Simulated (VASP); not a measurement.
All values below come from LDA (Ceperley-Alder, Perdew-Zunger), VASP's LDA PAW potentials (set 64) (plane waves; VASP 6.6.1).

Input for VASP

File KPOINTS:
```
kpoints
0
G
 7 7 4
0 0 0
```

### INCAR
```
ALGO = Normal
EDIFF = 1E-6
ENCUT = 300
ISIF = 2
ISMEAR = -1
ISPIN = 2
LASPH = .TRUE.
LCHARG = .FALSE.
LMAXMIX = 4
LORBIT = 11
LREAL = .FALSE.
LWAVE = .FALSE.
NELM = 100
PREC = Accurate
SIGMA = 0.1
SYSTEM = MnAs
```

POSCAR:
```
MnAs
1
    3.7073820000     0.0000000000     0.0000000000
   -1.8536910000     3.2106870000     0.0000000000
    0.0000000000     0.0000000000     5.6550660000
Mn As
2 2
Direct
  0.0000000000   0.0000000000   0.0000000000
  0.0000000000   0.0000000000   0.5000000000
  0.6666670000   0.3333330000   0.7500000000
  0.3333330000   0.6666670000   0.2500000000
```

POTCAR, in this order: Mn_pv As (LDA.64 set). Program: vasp_std. The INCAR's line for the spin-polarised start is left out here.

The resulting files:

**OSZICAR**
```
       N       E                     dE             d eps       ncg     rms          rms(c)
DAV:   1     0.251672783800E+03    0.25167E+03   -0.15274E+04  2856   0.103E+03
DAV:   2    -0.185507161432E+02   -0.27022E+03   -0.25948E+03  2576   0.331E+02
DAV:   3    -0.334648411452E+02   -0.14914E+02   -0.14528E+02  2914   0.850E+01
DAV:   4    -0.337563943235E+02   -0.29155E+00   -0.29038E+00  2752   0.111E+01
DAV:   5    -0.337600127304E+02   -0.36184E-02   -0.36176E-02  2788   0.142E+00    0.184E+01
DAV:   6    -0.349741110324E+02   -0.12141E+01   -0.35667E+01  2642   0.603E+01    0.218E+01
DAV:   7    -0.310720111128E+02    0.39021E+01   -0.16547E+01  2600   0.441E+01    0.518E+00
DAV:   8    -0.311102092450E+02   -0.38198E-01   -0.11162E+00  2642   0.561E+00    0.238E+00
DAV:   9    -0.310925398780E+02    0.17669E-01   -0.90031E-02  2656   0.255E+00    0.112E+00
DAV:  10    -0.310920444317E+02    0.49545E-03   -0.10918E-02  2672   0.745E-01    0.481E-01
DAV:  11    -0.310921193739E+02   -0.74942E-04   -0.15198E-03  2674   0.376E-01    0.162E-01
DAV:  12    -0.310921946397E+02   -0.75266E-04   -0.38270E-04  2764   0.180E-01    0.519E-02
DAV:  13    -0.310921924477E+02    0.21920E-05   -0.30942E-05  2620   0.316E-02    0.185E-02
DAV:  14    -0.310921936288E+02   -0.11811E-05   -0.31107E-06  2140   0.110E-02    0.533E-03
DAV:  15    -0.310921936846E+02   -0.55781E-07   -0.45513E-07  1332   0.493E-03
   1 F= -.31092194E+02 E0= -.31039233E+02  d E =-.105922E+00  mag=     5.6257
```

OUTCAR:
```
------------------------ aborting loop because EDIFF is reached ----------------------------------------
  FORCE on cell =-STRESS in cart. coord.  units (eV):
  Direction    XX          YY          ZZ          XY          YZ          ZX
  --------------------------------------------------------------------------------------
  Total       -5.9748442     -5.9748442     -6.9160912      0.0000000      0.0000000     -0.0000000
  in kB     -142.2113256   -142.2113262   -164.6145853      0.0000000      0.0000000     -0.0000000
  external PRESSURE =    -149.6790791 kB  Pullay stress =       0.0000000 kB
  volume of cell :       67.31
      direct lattice vectors                 reciprocal lattice vectors
     3.707382000  0.000000000  0.000000000     0.269732118  0.155729911  0.000000000
    -1.853691000  3.210687000  0.000000000     0.000000000  0.311459822  0.000000000
     0.000000000  0.000000000  5.655066000     0.000000000  0.000000000  0.176832596
 POSITION                                       TOTAL-FORCE (eV/Angst)
 -----------------------------------------------------------------------------------
      0.00000      0.00000      0.00000        -0.000000     -0.000000     -0.000000
      0.00000      0.00000      2.82753        -0.000000     -0.000000     -0.000000
      1.85369      1.07023      4.24130        -0.000000     -0.000000     -0.000000
     -0.00000      2.14046      1.41377         0.000000      0.000000      0.000000
 -----------------------------------------------------------------------------------
    total drift:                                0.000000     -0.000000      0.000000
  FREE ENERGIE OF THE ION-ELECTRON SYSTEM (eV)
  ---------------------------------------------------
  free  energy   TOTEN  =       -31.0921936846 eV

  energy  without entropy=      -30.9862715860  energy(sigma->0) =      -31.03923264

 total charge

# of ion       s       p       d       tot
------------------------------------------
    1        0.283   6.238   5.102  11.622
    2        0.283   6.238   5.102  11.622
    3        1.228   1.499   0.053   2.780
    4        1.228   1.499   0.053   2.780
--------------------------------------------------
tot          3.022  15.473  10.309  28.804

 magnetization (x)

# of ion       s       p       d       tot
------------------------------------------
    1        0.027   0.016   2.795   2.838
    2        0.027   0.016   2.795   2.838
    3        0.005  -0.110   0.007  -0.098
    4        0.005  -0.110   0.007  -0.098
--------------------------------------------------
tot          0.065  -0.188   5.604   5.480
```
(Selected blocks of OUTCAR.)

At this cut-off the stress carries a Pulay error, which pulls relaxed volumes low. The run has a spin-polarised start. Other spin orders were not tried in this run.

The structure comes from a computed database's MnAs entry; how it stands against other phases isn't given here. The cell was not relaxed at this level. The run is one of a series of settings (GGA removed, POTCAR Mn_pv As (LDA.64 set) against the base run), some of them coarse on purpose.
